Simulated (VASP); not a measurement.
Level of theory: PBE GGA, VASP's PBE PAW potentials (set 64) (plane waves; VASP).

Input for VASP

**POSCAR**
```
ZnCu2SnS4
1
   -2.7443700000     2.7443700000     5.4896730000
    2.7443700000    -2.7443700000     5.4896730000
    2.7443700000     2.7443700000    -5.4896730000
Zn Cu Sn S
1 2 1 4
Direct
  0.7500000000   0.2500000000   0.5000000000
  0.0000000000   0.0000000000   0.0000000000
  0.2500000000   0.7500000000   0.5000000000
  0.5000000000   0.5000000000   0.0000000000
  0.3643200000   0.3712400000   0.4775800000
  0.6287600000   0.1063400000   0.9930800000
  0.8936600000   0.8867400000   0.5224200000
  0.1132600000   0.6356800000   0.0069200000
```

**KPOINTS**
```
Automatic mesh
0
Gamma
5 5 5
0 0 0
```

INCAR:
```
SYSTEM = ZnCu2SnS4
PREC = Accurate
ENCUT = 300
EDIFF = 1E-6
NELM = 100
ALGO = Normal
LREAL = .FALSE.
LASPH = .TRUE.
ISMEAR = 1
SIGMA = 0.2
GGA = PE
LMAXMIX = 4
LWAVE = .FALSE.
LCHARG = .FALSE.
ISIF = 2
```

POTCAR, in this order: Zn Cu Sn_d S (PBE.64 set). Program: vasp_std.

The run wrote:

OSZICAR:
```
       N       E                     dE             d eps       ncg     rms          rms(c)
DAV:   1     0.592500693438E+03    0.59250E+03   -0.23315E+04  1814   0.143E+03
DAV:   2     0.616615259413E+02   -0.53084E+03   -0.51621E+03  1809   0.403E+02
DAV:   3    -0.289102284447E+02   -0.90572E+02   -0.88670E+02  2409   0.175E+02
DAV:   4    -0.347614030356E+02   -0.58512E+01   -0.57820E+01  2396   0.459E+01
DAV:   5    -0.350349526813E+02   -0.27355E+00   -0.27314E+00  2676   0.100E+01    0.173E+01
DAV:   6    -0.348983754175E+02    0.13658E+00   -0.42525E+01  2798   0.971E+01    0.128E+01
DAV:   7    -0.324163120056E+02    0.24821E+01   -0.11421E+01  2396   0.822E+01    0.798E+00
DAV:   8    -0.327438985795E+02   -0.32759E+00   -0.53753E+00  2812   0.255E+01    0.441E+00
DAV:   9    -0.325926523562E+02    0.15125E+00   -0.20109E+00  2505   0.228E+01    0.113E+00
DAV:  10    -0.325735472198E+02    0.19105E-01   -0.17598E-01  2604   0.800E+00    0.234E-01
DAV:  11    -0.325761268028E+02   -0.25796E-02   -0.21672E-02  2812   0.157E+00    0.207E-01
DAV:  12    -0.325761561545E+02   -0.29352E-04   -0.23676E-03  2908   0.118E+00    0.928E-02
DAV:  13    -0.325762760266E+02   -0.11987E-03   -0.10984E-03  2844   0.451E-01    0.703E-02
DAV:  14    -0.325762008579E+02    0.75169E-04   -0.43905E-04  2652   0.387E-01    0.349E-02
DAV:  15    -0.325762161043E+02   -0.15246E-04   -0.83345E-05  2636   0.955E-02    0.159E-02
DAV:  16    -0.325762173598E+02   -0.12556E-05   -0.15086E-05  2556   0.545E-02    0.490E-03
DAV:  17    -0.325762177767E+02   -0.41685E-06   -0.33078E-06  1644   0.202E-02
   1 F= -.32576218E+02 E0= -.32578818E+02  d E =0.780069E-02
```

OUTCAR:
```
------------------------ aborting loop because EDIFF is reached ----------------------------------------
  FORCE on cell =-STRESS in cart. coord.  units (eV):
  Direction    XX          YY          ZZ          XY          YZ          ZX
  --------------------------------------------------------------------------------------
  Total       -1.2690666     -1.2690666     -1.3074633      0.0000001      0.0000000      0.0000000
  in kB      -12.2942832    -12.2942832    -12.6662573      0.0000014      0.0000000      0.0000000
  external PRESSURE =     -12.4182746 kB  Pullay stress =       0.0000000 kB
  volume of cell :      165.38
      direct lattice vectors                 reciprocal lattice vectors
    -2.744370000  2.744370000  5.489673000     0.000000000  0.182191177  0.091080106
     2.744370000 -2.744370000  5.489673000     0.182191177  0.000000000  0.091080106
     2.744370000  2.744370000 -5.489673000     0.182191177  0.182191177  0.000000000
 POSITION                                       TOTAL-FORCE (eV/Angst)
 -----------------------------------------------------------------------------------
      0.00000      2.74437      2.74484        -0.000000      0.000000      0.000000
      0.00000      0.00000      0.00000        -0.000000      0.000000      0.000000
      2.74437      0.00000      2.74484        -0.000000      0.000000     -0.000000
      0.00000      0.00000      5.48967        -0.000000      0.000000     -0.000000
      1.32965      1.29167      1.41623        -0.004988     -0.029792      0.020873
      1.29167      4.15909     -1.41623        -0.029792      0.004988     -0.020873
      1.41472      1.45270      6.90590         0.004988      0.029792      0.020873
      1.45270     -1.41472      4.07345         0.029792     -0.004988     -0.020873
 -----------------------------------------------------------------------------------
    total drift:                               -0.000081     -0.000081     -0.000063
  FREE ENERGIE OF THE ION-ELECTRON SYSTEM (eV)
  ---------------------------------------------------
  free  energy   TOTEN  =       -32.5762177767 eV

  energy  without entropy=      -32.5840184618  energy(sigma->0) =      -32.57881801
```
(Selected blocks of OUTCAR.)

At this cut-off the stress carries a Pulay error, which pulls relaxed volumes low.

The structure comes from a computed database's ZnCu2SnS4 entry, with the kesterite ordering of the cations. Kesterite is a semiconductor, so the metallic smearing of 0.2 eV is a poor choice here: it partly fills states on both sides of the small PBE gap. The cell was not relaxed at this level. The k-mesh is coarse (spacing up to 0.32 per Å, 2π included), so the numbers may not be converged in it.
